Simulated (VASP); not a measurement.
MnAs (NiAs type): the bulk modulus from VASP (plane waves, PAW) at several levels of theory. Static lattice, third-order Birch-Murnaghan fit over five volumes.

```tsv
level	bulk modulus (GPa)
PBE-D3(BJ)	92.4
PBE-D4	92.1
rev-vdW-DF2	92.2
```

The cell of the PBE-D3(BJ) run:

```
MnAs
1.0
    1.79554    -3.10996     0.00000
    1.79554     3.10996     0.00000
    0.00000     0.00000     5.42183
Mn As
2 2
Cartesian
  3.59107   0.00000   2.71092
  3.59107   0.00000   5.42183
  1.79554   1.03665   1.35546
  1.79554  -1.03665   4.06638
```
Starting moments (μB, in the order of the record's atoms Mn Mn As As): 2.8 2.8 -0.1 -0.1.

Only levels that ran to the end are used. Left out are those held back, those with too coarse a band path, GW runs whose mesh misses a band edge, hybrids' fits of cells that aren't cubic and levels without matching references; a question may draw on a part of the rest.

The compound is MnAs in the NiAs type structure.
